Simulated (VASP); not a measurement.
# LiBe18 in VASP: further runs

Runs on LiBe18. Level: LDA. Tasks: single point.

Everything below comes from runs of VASP 6.6.1. Logs are shortened: lines on timing, memory, paths and dates and some standing lists are left out, and cuts for length are marked.

### Step 1. The cell of the first run

The cell holds a slab with vacuum, 19 atoms: a = 4.580 Å, b = 6.870 Å, c = 15.588 Å, α = 90.00°, β = 90.00°, γ = 60.00°.

### Step 2. Single point, LDA

INCAR reads:

```
PREC     = Accurate       # precision mode
ENCUT    = 650            # plane-wave cutoff, eV
EDIFF    = 1E-6           # SCF threshold, eV
ISMEAR   = 0              # smearing method
SIGMA    = 0.15           # smearing width, eV
LREAL    = F              # projectors in reciprocal space
LASPH    = T              # aspherical terms in the spheres
NELM     = 120            # most SCF steps
ALGO     = Normal         # electronic algorithm
ISIF     = 2              # what is computed and relaxed
LWAVE    = F              # write WAVECAR
LCHARG   = F              # write CHGCAR
GGA      = CA             # functional
NBANDS   = 34             # bands
GGA_COMPAT= F            
NELMDL   = -8
```

KPOINTS reads:

```
regular mesh
0
Gamma
  1 1 1
```

POSCAR reads:

```
LiBe18
1.0
    4.5800000000      0.0000000000      0.0000000000
    3.4350000000      5.9495950000      0.0000000000
    0.0000000000      0.0000000000     15.5884300000
Be Li
18 1
Direct
    0.0000000000      0.0000000000      0.0641500780
    0.5000000000      0.0000000000      0.0641500780
    0.0000000420      0.3333332773      0.0641500780
    0.5000000420      0.3333332773      0.0641500780
   -0.0000000420      0.6666667227      0.0641500780
    0.4999999580      0.6666667227      0.0641500780
   -0.1801462078      0.2281259481      0.1717519981
    0.3157055394      0.2292450158      0.1725419430
   -0.1817627383      0.5882993716      0.1739194390
    0.3176403046      0.5876280654      0.1727588987
   -0.1761968062      0.9080391186      0.1757453445
    0.3222537859      0.9080918953      0.1750436702
   -0.0011434028      0.0056057597      0.2860161030
    0.4997983889      0.0043413039      0.2856723224
   -0.0061551725      0.3355722532      0.2831568028
    0.4962912452      0.3322061418      0.2774146595
    0.0063276364      0.6594030350      0.2852533578
    0.5020427372      0.6633802805      0.2822676819
    1.5235608361      0.4553709958      0.4102535663
```

Potentials or basis: VASP PAW LDA potentials, release 64 (Be, Li_sv).

On the command line:

```console
$ cat potpaw_LDA.64/Be/POTCAR potpaw_LDA.64/Li_sv/POTCAR > POTCAR
$ mpirun -np 1 vasp_gam > vasp.out
```

OUTCAR:

```text
PREC = Accurate
   ENCUT = 650
   EDIFF = 1E-6
   ISMEAR = 0
   LREAL = F
   LASPH = T
   NELM = 120
   ISIF = 2
   GGA = CA
   NELMDL = -8

 ion  position               nearest neighbor table
   1  0.000  0.000  0.064-  11 2.14  12 2.15   7 2.16   5 2.29   3 2.29   6 2.29   4 2.29   2 2.29
                             2 2.29
   2  0.500  0.000  0.064-  12 2.14  11 2.17   8 2.17   6 2.29   4 2.29   3 2.29   5 2.29   1 2.29
                             1 2.29
   3  0.000  0.333  0.064-   8 2.10   7 2.15   9 2.29   1 2.29   2 2.29   4 2.29   4 2.29   6 2.29
                             5 2.29
   4  0.500  0.333  0.064-   7 2.10   8 2.16  10 2.27   2 2.29   1 2.29   3 2.29   3 2.29   5 2.29
                             6 2.29
   5  1.000  0.667  0.064-   9 2.09  10 2.12  11 2.26   1 2.29   2 2.29   6 2.29   6 2.29   4 2.29
                             3 2.29
   6  0.500  0.667  0.064-  10 2.08   9 2.13  12 2.25   2 2.29   1 2.29   5 2.29   5 2.29   3 2.29
                             4 2.29
   7  0.820  0.228  0.172-  16 2.09   4 2.10   3 2.15   1 2.16  15 2.19  11 2.19  13 2.22  12 2.25
                             8 2.27   8 2.31
   8  0.316  0.229  0.173-   3 2.10  16 2.11  15 2.15   4 2.16   2 2.17  12 2.19  14 2.21  11 2.27
                             7 2.27   7 2.31   9 2.38
   9  0.818  0.588  0.174-   5 2.09  17 2.10  18 2.11   6 2.13  11 2.21  12 2.24  15 2.27  10 2.29
                             3 2.29  10 2.30   8 2.38
  10  0.318  0.588  0.173-   6 2.08  18 2.08   5 2.12  17 2.16  12 2.21  16 2.23  11 2.23   4 2.27
                             9 2.29   9 2.30
  11  0.824  0.908  0.176-  13 2.14   1 2.14  14 2.14   2 2.17   7 2.19   9 2.21  10 2.23   5 2.26
                            17 2.26   8 2.27  12 2.28  12 2.30
  12  0.322  0.908  0.175-   2 2.14  14 2.15   1 2.15  13 2.15   8 2.19  10 2.21  18 2.22   9 2.24
                             6 2.25   7 2.25  11 2.28  11 2.30
  13  0.999  0.006  0.286-  11 2.14  12 2.15   7 2.22  15 2.26  16 2.28  14 2.29  14 2.29  18 2.33
                            17 2.36
  14  0.500  0.004  0.286-  11 2.14  12 2.15   8 2.21  16 2.25  13 2.29  13 2.29  15 2.30  18 2.34
                            17 2.35
  15  0.994  0.336  0.283-   8 2.15   7 2.19  18 2.25  17 2.25  13 2.26   9 2.27  16 2.29  16 2.29
                            14 2.30
  16  0.496  0.332  0.277-   7 2.09   8 2.11  10 2.23  14 2.25  17 2.25  19 2.26  13 2.28  18 2.29
                            15 2.29  15 2.29
  17  0.006  0.659  0.285-   9 2.10  10 2.16  16 2.25  15 2.25  11 2.26  18 2.28  18 2.30  14 2.35
                            13 2.36
  18  0.502  0.663  0.282-  10 2.08   9 2.11  12 2.22  15 2.25  17 2.28  16 2.29  17 2.30  13 2.33
                            14 2.34  19 2.43
  19  0.524  0.455  0.410-  16 2.26  18 2.43

  LATTYP: Found a simple monoclinic cell.
 ALAT       =     4.5800000000
 B/A-ratio  =     3.4035873362
 C/A-ratio  =     1.3228757576
 COS(beta)  =    -0.1889822219

  Lattice vectors:

 A1 = (   4.5800000000,   0.0000000000,   0.0000000000)
 A2 = (   0.0000000000,   0.0000000000, -15.5884300000)
 A3 = (  -1.1450000000,   5.9495950000,   0.0000000000)

Analysis of symmetry for initial positions (statically):
=====================================================================
 Subroutine PRICEL returns:
 Original cell was already a primitive cell.

 Routine SETGRP: Setting up the symmetry group for a
 simple monoclinic supercell.

 Subroutine GETGRP returns: Found  1 space group operations
 (whereof  1 operations were pure point group operations)
 out of a pool of  4 trial point group operations.

The static configuration has the point symmetry C_1 .

Analysis of symmetry for dynamics (positions and initial velocities):
=====================================================================
 Subroutine PRICEL returns:
 Original cell was already a primitive cell.

 Routine SETGRP: Setting up the symmetry group for a
 simple monoclinic supercell.

 Subroutine GETGRP returns: Found  1 space group operations
 (whereof  1 operations were pure point group operations)
 out of a pool of  4 trial point group operations.

The dynamic configuration has the point symmetry C_1 .

 Subroutine INISYM returns: Found  1 space group operations
 (whereof  1 operations are pure point group operations),
 and found     1 'primitive' translations

----------------------------------------------------------------------------------------

                                     Primitive cell

  volume of cell :     424.7714

  direct lattice vectors                    reciprocal lattice vectors
     4.580000000  0.000000000  0.000000000     0.218340611 -0.126059001  0.000000000
     3.435000000  5.949595000  0.000000000     0.000000000  0.168078668  0.000000000
     0.000000000  0.000000000 15.588430000     0.000000000  0.000000000  0.064150142

  length of vectors
     4.580000000  6.870000412 15.588430000     0.252118016  0.168078668  0.064150142

  position of ions in fractional coordinates (direct lattice)
     0.000000000  0.000000000  0.064150078
     0.500000000  0.000000000  0.064150078
     0.000000042  0.333333277  0.064150078
     0.500000042  0.333333277  0.064150078
     0.999999958  0.666666723  0.064150078
     0.499999958  0.666666723  0.064150078
[... 11 lines left out ...]
     0.502042737  0.663380281  0.282267682
     0.523560836  0.455370996  0.410253566

  ion indices of the primitive-cell ions
   primitive index   ion index
                 1           1
                 2           2
                 3           3
                 4           4
                 5           5
                 6           6
[... 11 lines left out ...]
                18          18
                19          19

----------------------------------------------------------------------------------------

 KPOINTS: regular mesh

Automatic generation of k-mesh.
 Grid dimensions read from file:
 generate k-points for:    1    1    1

 Generating k-lattice:

  Cartesian coordinates                     Fractional coordinates (reciprocal lattice)
     0.218340611 -0.126059001  0.000000000     1.000000000  0.000000000  0.000000000
     0.000000000  0.168078668  0.000000000     0.000000000  1.000000000  0.000000000
     0.000000000  0.000000000  0.064150142     0.000000000  0.000000000  1.000000000

  Length of vectors
     0.252118016  0.168078668  0.064150142

  Shift w.r.t. Gamma in fractional coordinates (k-lattice)
     0.000000000  0.000000000  0.000000000

 Subroutine IBZKPT returns following result:
 ===========================================

 Found      1 irreducible k-points:

 Following reciprocal coordinates:
            Coordinates               Weight
  0.000000  0.000000  0.000000      1.000000
   k-points           NKPTS =      1   k-points in BZ     NKDIM =      1   number of bands    NBANDS=     34
   number of dos      NEDOS =    301   number of ions     NIONS =     19
   total plane-waves  NPLWV = 336000
   dimension x,y,z NGX =    40 NGY =   60 NGZ =  140
   dimension x,y,z NGXF=    80 NGYF=  120 NGZF=  280
   ions per type =              18   1
   NGX,Y,Z   is equivalent  to a cutoff of  14.52, 14.52, 14.93 a.u.
   NGXF,Y,Z  is equivalent  to a cutoff of  29.04, 29.04, 29.86 a.u.
 SYSTEM =  unknown system
   PREC   = accura    normal or accurate (medium, high low for compatibility)
   ISTART =      0    job   : 0-new  1-cont  2-samecut
   ICHARG =      2    charge: 1-file 2-atom 10-const
   ISPIN  =      1    spin polarized calculation?
   LNONCOLLINEAR =      F non collinear calculations
   LSORBIT =      F    spin-orbit coupling
   LASPH  =      T    aspherical Exc in radial PAW
   ENCUT  =  650.0 eV  47.77 Ry    6.91 a.u.   9.52 14.28 32.41*2*pi/ulx,y,z
   NELM   =    120;   NELMIN=  2; NELMDL= -8     # of ELM steps
   EDIFF  = 0.1E-05   stopping-criterion for ELM
   LREAL  =      F    real-space projection
   EDIFFG = 0.1E-04   stopping-criterion for IOM
   NSW    =      0    number of steps for IOM
   IBRION =     -1    ionic relax: 0-MD 1-quasi-New 2-CG
   NFREE  =      0    steps in history (QN), initial steepest desc. (CG)
   ISIF   =      2    stress and relaxation
   ISYM   =      2    0-nonsym 1-usesym 2-fastsym
   POTIM  = 0.5000    time-step for ionic-motion
   TEBEG  =    0.0;   TEEND  =   0.0 temperature during run
   PSTRESS=    0.0 pullay stress
   NELECT =      39.0000    total number of electrons
   NUPDOWN=      -1.0000    fix difference up-down
   EMIN   =  10.00;   EMAX   =-10.00  energy-range for DOS
   EFERMI =   0.00;   METHOD = LEGACY
   ISMEAR =     0;   SIGMA  =   0.15  broadening in eV -4-tet -1-fermi 0-gaus
   EFERMI_NEDOS =   21; number of points for ismear=-14 and -15
   IALGO  =     38    algorithm
   IMIX   =      4    mixing-type and parameters
     AMIX     =   0.40;   BMIX     =  1.00
     AMIX_MAG =   1.60;   BMIX_MAG =  1.00
  volume/ion in A,a.u.               =      22.36       150.87
  Fermi-wavevector in a.u.,A,eV,Ry     =   0.738547  1.395651  7.421314  0.545451
  Thomas-Fermi vector in A             =   1.832495
   LORBIT       =      0    0 simple, 1 ext, 2 COOP (PROOUT), +10 PAW based schemes
   GGA     = CA    functional components
   LHFCALC =     F    Hartree Fock is set to
   AEXX    =    0.0000 exact exchange contribution
   IVDW    =     0    specifies the selected vdW correction
   LEPSILON=     F    determine dielectric tensor
   LRPA    =     F    only Hartree local field effects (RPA)
 non-spin polarized calculation
 Gauss-broadening in eV      SIGMA  =   0.15
  energy-cutoff  :      650.00
  volume of cell :      424.77
 maximum number of plane-waves:      8001
 NGX is ok and might be reduce to    40
   NGX = 19   NGY = 29   NGZ = 65

 number of electron      38.9999997 magnetization

 Free energy of the ion-electron system (eV)
  ---------------------------------------------------
  ext. energy  EPLUGINS =         0.00000000
  ---------------------------------------------------
  free energy    TOTEN  =       -73.06944085 eV

  energy without entropy =      -72.98467319  energy(sigma->0) =      -73.02705702

 E-fermi :  -0.2327     XC(G=0):  -5.1688

 val. band max:       -0.2327861878   @ k =   0.0000   0.0000   0.0000
 cond. band min:       1.0078600841   @ k =   0.0000   0.0000   0.0000
 fundamental gap:      1.2406462719
 Fermi energy:        -0.2327405959

 k-point     1 :       0.0000    0.0000    0.0000
  band No.  band energies     occupation
      1     -47.2457      2.00000
      2      -9.7196      2.00000
      3      -7.4433      2.00000
      4      -6.7096      2.00000
      5      -6.6150      2.00000
      6      -4.4898      2.00000
[... 23 lines left out ...]
     30       3.9867      0.00000
     31       4.0782      0.00000
 [bands above 31 left out]

------------------------ aborting loop because EDIFF is reached ----------------------------------------

  FORCE on cell =-STRESS in cart. coord.  units (eV):
  Direction    XX          YY          ZZ          XY          YZ          ZX
  --------------------------------------------------------------------------------------
  -------------------------------------------------------------------------------------
  Total        0.9175004    -32.5756055      0.0740478      3.2238341     -0.0405166      0.0287106
  in kB        3.4606812   -122.8705552      0.2792980     12.1598443     -0.1528230      0.1082925
  external PRESSURE =     -39.7101920 kB  Pullay stress =       0.0000000 kB

 VOLUME and BASIS-vectors are now :
 -----------------------------------------------------------------------------
  energy-cutoff  :      650.00
  volume of cell :      424.77
      direct lattice vectors                 reciprocal lattice vectors
     4.580000000  0.000000000  0.000000000     0.218340611 -0.126059001  0.000000000
     3.435000000  5.949595000  0.000000000     0.000000000  0.168078668  0.000000000
     0.000000000  0.000000000 15.588430000     0.000000000  0.000000000  0.064150142

 POSITION                                       TOTAL-FORCE (eV/Angst)
 -----------------------------------------------------------------------------------
      0.00000      0.00000      1.00000         0.140690      0.000840      0.110381
      2.29000      0.00000      1.00000         0.136320      0.014875      0.121956
      1.14500      1.98320      1.00000        -0.166961      0.154076     -0.035442
      3.43500      1.98320      1.00000        -0.208005      0.129907      0.008026
      6.87000      3.96640      1.00000         0.006975     -0.172089     -0.132571
      4.58000      3.96640      1.00000         0.080874     -0.123447     -0.140423
[... 11 lines left out ...]
      4.57807      3.94684      4.40011        -0.006327      0.002519      0.007597
      3.96211      2.70927      6.39521         0.006506     -0.011088      0.017913
 -----------------------------------------------------------------------------------
    total drift:                                0.000310      0.000126     -0.000248

  FREE ENERGIE OF THE ION-ELECTRON SYSTEM (eV)
  ---------------------------------------------------
  free  energy   TOTEN  =       -73.0694408470 eV

  energy  without entropy=      -72.9846731891  energy(sigma->0) =      -73.02705702
```

Wall time 63 s (1 thread of Intel Xeon 8481C, shared host); peak memory 0.46 GiB.

What came out:

* Free energy: -73.0694 eV
* Largest force: 0.245 eV/Å
* Band gap on the k mesh: zero (an odd number of electrons rules out a gap without spin polarisation)

Forces in eV/Å, atoms in the order of the input:
```
Be   0.141  0.001  0.110
Be   0.136  0.015  0.122
Be  -0.167  0.154 -0.035
Be  -0.208  0.130  0.008
Be   0.007 -0.172 -0.133
Be   0.081 -0.123 -0.140
Be   0.001  0.004  0.000
Be   0.007  0.004 -0.001
Be   0.000  0.003  0.000
Be   0.000  0.000 -0.003
Be   0.003 -0.007 -0.002
Be   0.001 -0.002  0.000
Be   0.015  0.000  0.014
Be   0.019  0.000  0.014
Be  -0.013 -0.001  0.018
Be  -0.014 -0.002  0.000
Be  -0.009  0.004  0.003
Be  -0.006  0.003  0.008
Li   0.007 -0.011  0.018
```

Levels at points of the mesh, in eV from the Fermi level:
```csv
k point,band 18,band 19,band 20,band 21,band 22,band 23
"(0.00, 0.00, 0.00)",-0.75,-0.38,0.00,1.24,1.62,2.02
```

Caveat: the k points lie up to 1.40 Å⁻¹ apart, too coarse for converged energies and pressures of a metal; there is no dipole correction, which matters where the two faces differ.

(Part 1 of 2 ends here.)

The gap in the log of VASP goes by the Fermi energy; the results here count the filled bands.